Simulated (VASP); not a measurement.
VASP runs on SnI4 (space group P-43m) share one base input (PBEsol GGA, plane waves, VASP's PBE PAW potentials (set 64)) and change the settings named in each case.

### KPOINTS
```
Automatic
0
gamma
  3 3 3
0 0 0
```

**INCAR**
```
! general
SYSTEM  = SnI4
PREC    = Accurate
ENCUT   = 300   ! plane-wave cut-off (eV)
LREAL   = F
LASPH   = T   ! aspherical one-centre terms

! electronic loop
EDIFF   = 1E-6   ! SCF stop (eV)
NELM    = 100
ALGO    = Normal
LMAXMIX = 4

! smearing
ISMEAR  = 0   ! Gaussian
SIGMA   = 0.01

! functional
GGA     = PS

! ions
ISIF    = 2   ! forces and stress, cell fixed

! output
LWAVE   = F
LCHARG  = F
```

### POSCAR
```
SnI4
1
    6.3686910000     0.0000000000     0.0000000000
    0.0000000000     6.3686910000     0.0000000000
    0.0000000000     0.0000000000     6.3686910000
Sn I
1 4
Direct
  0.0000000000   0.0000000000   0.0000000000
  0.2437800000   0.7562200000   0.7562200000
  0.7562200000   0.7562200000   0.2437800000
  0.7562200000   0.2437800000   0.7562200000
  0.2437800000   0.2437800000   0.2437800000
```

POTCAR, in this order: Sn_d I (PBE.64 set). Program: vasp_std.

```tsv
change	E(σ→0) (eV/atom)	pressure (GPa)
base run	-2.5219	-0.35
GGA removed, POTCAR Sn_d I (LDA.64 set)	(withheld)	(withheld)
GGA_COMPAT = .FALSE., LNONCOLLINEAR = .TRUE., LSORBIT = .TRUE., MAGMOM = 0.0 0.0 0.0 0.0 0.0 0.0 0.0 0.0 0.0 0.0 0.0 0.0 0.0 0.0 0.0, program vasp_ncl	-2.6559	-0.14
KPOINTS 1×1×1 Γ-centred mesh	(withheld)	(withheld)
```

Question: Fill in the missing entries.

Answer: 
- KPOINTS 1×1×1 Γ-centred mesh, E(σ→0) (eV/atom): -2.2200
- KPOINTS 1×1×1 Γ-centred mesh, pressure (GPa): 1.91
- GGA removed, POTCAR Sn_d I (LDA.64 set), E(σ→0) (eV/atom): -2.7074
- GGA removed, POTCAR Sn_d I (LDA.64 set), pressure (GPa): -1.19

Energies of different potentials or functionals have different zeros. At this cut-off the stress carries a Pulay error, which pulls relaxed volumes low.

The structure comes from a computed database's SnI4 entry (P-43m); how it stands against other phases isn't given here. The cell was not relaxed at this level, and it may have been scaled.
